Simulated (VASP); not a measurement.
Consider the following.

```
CELL_PARAMETERS angstrom
      5.22386     0.00000     0.00000
      0.00000     3.23819     0.00000
      0.00000     0.00000    26.16294
ATOMIC_POSITIONS crystal
  Zn 0.00000 0.00000 0.67865
  Zn 0.50000 0.50000 0.64292
  Zn 0.00000 0.50000 0.57146
  Zn 0.50000 0.00000 0.53573
  Zn 0.00000 0.00000 0.46427
  Zn 0.50000 0.50000 0.42854
  Zn 0.00000 0.50000 0.35708
  Zn 0.50000 0.00000 0.32135
  O  0.38200 0.00000 0.67865
  O  0.88200 0.50000 0.64292
  O  0.38200 0.50000 0.57146
  O  0.88200 0.00000 0.53573
  O  0.38200 0.00000 0.46427
  O  0.88200 0.50000 0.42854
  O  0.38200 0.50000 0.35708
  O  0.88200 0.00000 0.32135
```

Calculation: PBEsol GGA, VASP's PBE PAW potentials (set 64) (plane waves; VASP). Numerical set-up: PREC = Normal, EDIFF = 1E-5, 450 eV cut-off, 4×6×1 Γ-centred mesh, Gaussian smearing of 0.050 eV, potentials Zn O.

The lattice vectors are held fixed; only the ions move.

Problem. The ions are relaxed. What does this cell relax into?

Solution. 
```
CELL_PARAMETERS angstrom
      5.22386     0.00000     0.00000
      0.00000     3.23819     0.00000
      0.00000     0.00000    26.16294
ATOMIC_POSITIONS crystal
  Zn 0.03393 0.00000 0.66461
  Zn 0.49652 0.50000 0.64748
  Zn 0.99948 0.50000 0.56826
  Zn 0.49475 0.00000 0.53774
  Zn 0.99475 0.00000 0.46226
  Zn 0.49948 0.50000 0.43174
  Zn 0.99652 0.50000 0.35252
  Zn 0.53393 0.00000 0.33539
  O  0.38023 0.00000 0.67880
  O  0.87359 0.50000 0.64171
  O  0.37555 0.50000 0.57261
  O  0.87395 0.00000 0.53456
  O  0.37395 0.00000 0.46544
  O  0.87555 0.50000 0.42739
  O  0.37359 0.50000 0.35829
  O  0.88023 0.00000 0.32120
```

Problem. How much energy does the relaxation gain?

Solution. The energy (σ→0) changes by -49.3 meV/atom, in 18 ionic steps.

```
step  E(σ→0) (eV)  max force (eV/Å)  pressure (GPa)  volume (Å³)
----  -----------  ----------------  --------------  -----------
1        -74.7715             1.915           -1.73       442.57
2        -75.2349             1.063           -1.16       442.57
3        -75.3102             0.867           -0.68       442.57
4        -75.4326             0.459           -0.54       442.57
5        -75.4553             0.415           -0.41       442.57
6        -75.4944             0.292           -0.27       442.57
7        -75.5019             0.297           -0.17       442.57
8        -75.5173             0.197           -0.17       442.57
9        -75.5183             0.239           -0.16       442.57
10       -75.5322             0.216           -0.09       442.57
11       -75.5375             0.197           -0.01       442.57
12       -75.5491             0.092           -0.02       442.57
13       -75.5520             0.147           -0.01       442.57
14       -75.5565             0.060            0.06       442.57
15       -75.5569             0.089            0.12       442.57
16       -75.5595             0.050            0.16       442.57
17       -75.5601             0.051            0.21       442.57
18       -75.5609             0.026            0.22       442.57
```

The cell is a thin slab with vacuum, built from ZnO (wurtzite): (100) face.
